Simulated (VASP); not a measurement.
Level of theory: HSE06 screened hybrid, VASP's PBE PAW potentials (set 64) (plane waves; VASP).

A VASP calculation is set up with these files.

**KPOINTS**
```
Regular mesh
0
gamma
 1 1 1
```

### POSCAR
```
C32HSi32
8.7583310
  1.0000000497   0.0000000000   0.0000000000
  0.0000000000   1.0000000497   0.0000000000
  0.0000000000   0.0000000000   1.0000000497
Si C H
32 32 1
Cartesian
  0.4992850085   0.0000992386   0.0001551617
  0.7495840647   0.2503499118   0.0002198636
  0.7496023914   0.0001071998   0.2503688413
  0.9992171281   0.9999519687   0.9998599229
  0.2493727458   0.2502675859   0.9984404100
  0.4994328797   0.5002650858   0.9985071124
  0.7497778755   0.7504864445   0.9998324590
  0.2493941483   0.9984708457   0.2502680757
  0.4957672506   0.2538586387   0.2540012139
  0.7511650190   0.5002586924   0.2501567955
  0.4994528709   0.9983781908   0.5003049016
  0.7513112319   0.2502594516   0.5001938052
  0.7497064392   0.0000465402   0.7503617898
  0.9992869444   0.5002456595   0.0001460860
  0.2494792820   0.7505316006   0.0001206192
  0.9977047273   0.2503799534   0.2503721896
  0.2522276315   0.4975982554   0.2532502694
  0.4994345835   0.7520888646   0.2503391642
  0.9994181160   0.0001652713   0.5002052182
  0.2523826679   0.2534807342   0.4974863462
  0.4967115064   0.4975923282   0.4975965253
  0.7496802647   0.7504539860   0.5001639970
  0.2494902915   0.0001131431   0.7503996841
  0.4993232335   0.2504131685   0.7522060771
  0.7496602390   0.5001702665   0.7505190632
  0.9992225392   0.7504731491   0.2503709627
  0.9976715044   0.5002988605   0.5002046689
  0.2495514992   0.7519887208   0.5002099089
  0.9992931364   0.2504487878   0.7504598502
  0.2494064769   0.5003942221   0.7520666661
  0.4993831345   0.7503858408   0.7505401680
  0.9991517204   0.7506053803   0.7504917383
  0.6248622906   0.1246142442   0.1247777853
  0.8753371397   0.3742925609   0.1232073470
  0.8753822321   0.1231220863   0.3743237672
  0.1252757863   0.1243788631   0.1244161301
  0.3752778974   0.3742393214   0.1189661862
  0.6252203944   0.6243184298   0.1243296277
  0.8753669350   0.8742459002   0.1239575263
  0.3752741323   0.1188181243   0.3744531318
  0.6308319218   0.3742760339   0.3743012555
  0.8752684708   0.6255522909   0.3742830746
  0.6251145801   0.1245140525   0.6242684975
  0.8752983078   0.3743369269   0.6255767735
  0.8753057263   0.1240170047   0.8742295351
  0.1259985269   0.6236618216   0.1248753863
  0.3752839141   0.8743500505   0.1232620222
  0.1200886691   0.3745685161   0.3745255790
  0.3753225361   0.6295913871   0.3745423346
  0.6265126273   0.8743429954   0.3743728235
  0.1261004837   0.1249113945   0.6236326178
  0.3752333396   0.3746688827   0.6297495858
  0.6249972472   0.6236256926   0.6237706609
  0.8753143611   0.8743936579   0.6245358925
  0.3752694854   0.1231503141   0.8744265246
  0.6264620769   0.3743094238   0.8744944759
  0.8753660667   0.6245777873   0.8743505446
  0.1241110590   0.8742672174   0.3743728105
  0.1252517186   0.6243907128   0.6243086856
  0.3753227965   0.8742272578   0.6256505197
  0.1240801736   0.3744021434   0.8744254711
  0.3752951378   0.6255778109   0.8744766870
  0.6256342868   0.8743064213   0.8742348101
  0.1250043326   0.8743079938   0.8743116688
  0.3754946031   0.3747782521   0.3742163164
```

**INCAR**
```
SYSTEM = C32HSi32
PREC = Normal; ENCUT = 400; LREAL = Auto
LASPH = .TRUE.; ISYM = 0; NELECT = 256.0
EDIFF = 1E-5; NELM = 50; NELMIN = 4
ALGO = Normal
ISMEAR = 0; SIGMA = 0.05
GGA = PE; LHFCALC = .TRUE.; AEXX = 0.25
HFSCREEN = 0.2; PRECFOCK = Fast
ISIF = 0
LWAVE = .FALSE.; LCHARG = .FALSE.
```

POTCAR, in this order: Si C H (PBE.64 set). Program: vasp_gam. Read from the step before: WAVECAR.

Output

OSZICAR:
```
       N       E                     dE             d eps       ncg     rms          rms(c)
DAV:   1    -0.564257622220E+03   -0.56426E+03   -0.97448E+00   322   0.782E+00    0.149E+01
DAV:   2    -0.564332352822E+03   -0.74731E-01   -0.25408E-01   339   0.116E+00    0.108E+01
DAV:   3    -0.564314929218E+03    0.17424E-01   -0.14268E-02   363   0.308E-01    0.634E+00
DAV:   4    -0.564308942611E+03    0.59866E-02   -0.41060E-03   371   0.145E-01    0.365E+00
DAV:   5    -0.564306972340E+03    0.19703E-02   -0.93995E-04   379   0.697E-02    0.209E+00
DAV:   6    -0.564306338617E+03    0.63372E-03   -0.37098E-04   379   0.450E-02    0.118E+00
DAV:   7    -0.564306142968E+03    0.19565E-03   -0.97647E-05   356   0.233E-02    0.675E-01
DAV:   8    -0.564306079642E+03    0.63326E-04   -0.20375E-05   219   0.128E-02    0.392E-01
DAV:   9    -0.564306061234E+03    0.18408E-04   -0.14296E-05   217   0.107E-02    0.220E-01
DAV:  10    -0.564306057226E+03    0.40074E-05   -0.38130E-06   209   0.536E-03
   1 F= -.56430606E+03 E0= -.56430606E+03  d E =-.805269E-11
```

### OUTCAR
```
------------------------ aborting loop because EDIFF is reached ----------------------------------------
  volume of cell :      671.84
      direct lattice vectors                 reciprocal lattice vectors
     8.758331436  0.000000000  0.000000000     0.114176999  0.000000000  0.000000000
     0.000000000  8.758331436  0.000000000     0.000000000  0.114176999  0.000000000
     0.000000000  0.000000000  8.758331436     0.000000000  0.000000000  0.114176999
  FREE ENERGIE OF THE ION-ELECTRON SYSTEM (eV)
  ---------------------------------------------------
  free  energy   TOTEN  =      -564.3060572263 eV

  energy  without entropy=     -564.3060572263  energy(sigma->0) =     -564.30605723

  exchange ACFDT corr.  =         0.00000000  see jH, gK, PRB 81, 115126
```
(Selected blocks of OUTCAR.)

**OUTCAR**
```
 val. band max:        7.2723661770   @ k =   0.0000   0.0000   0.0000

 cond. band min:       7.7526103062   @ k =   0.0000   0.0000   0.0000


 Fermi energy:         7.5171521478

 k-point     1 :       0.0000    0.0000    0.0000
  band No.  band energies     occupation
      1      -9.5617      2.00000
      2      -7.9832      2.00000
      3      -7.8636      2.00000
      4      -7.8631      2.00000
      5      -7.7828      2.00000
      6      -7.7815      2.00000
      7      -7.7813      2.00000
      8      -6.4990      2.00000
      9      -6.3523      2.00000
     10      -6.3515      2.00000
     11      -6.3347      2.00000
     12      -6.3337      2.00000
     13      -6.3335      2.00000
     14      -6.3086      2.00000
     15      -6.3070      2.00000
     16      -6.3054      2.00000
     17      -6.1949      2.00000
     18      -6.1940      2.00000
     19      -6.1921      2.00000
     20      -5.7793      2.00000
     21      -5.7767      2.00000
     22      -5.7756      2.00000
     23      -5.6380      2.00000
     24      -4.2334      2.00000
     25      -4.2324      2.00000
     26      -4.1646      2.00000
     27      -4.0202      2.00000
     28      -3.9932      2.00000
     29      -3.9919      2.00000
     30      -3.9287      2.00000
     31      -3.9278      2.00000
     32      -3.9274      2.00000
     33      -2.3742      2.00000
     34      -1.9079      2.00000
     35      -1.9060      2.00000
     36      -1.8638      2.00000
     37      -1.1509      2.00000
     38      -1.1506      2.00000
     39      -1.1497      2.00000
     40      -0.3452      2.00000
     41      -0.3436      2.00000
     42      -0.3433      2.00000
     43      -0.3043      2.00000
     44      -0.3039      2.00000
     45      -0.3032      2.00000
     46       0.0480      2.00000
     47       0.7912      2.00000
     48       0.7924      2.00000
     49       0.8263      2.00000
     50       0.8421      2.00000
     51       0.8439      2.00000
...
```

The cell is charged, with a uniform compensating background. The supercell is sampled at Γ alone, which is coarse: total energies, pressure and levels can be off, energies of defects by several tenths of an eV.

The cell is a supercell with a defect, built from SiC (zinc blende): H_i, charge +1. The hydrogen sits at the tetrahedral site between four Si atoms. This needn't be its lowest site, since H⁺ in SiC tends to bind to carbon. The lowest empty level, printed as the conduction band minimum, is the defect's own level in the gap, not the host's band edge. The cell's shape comes from a PBE relaxation. The run is not spin-polarised, so no state with unpaired spins was tried.
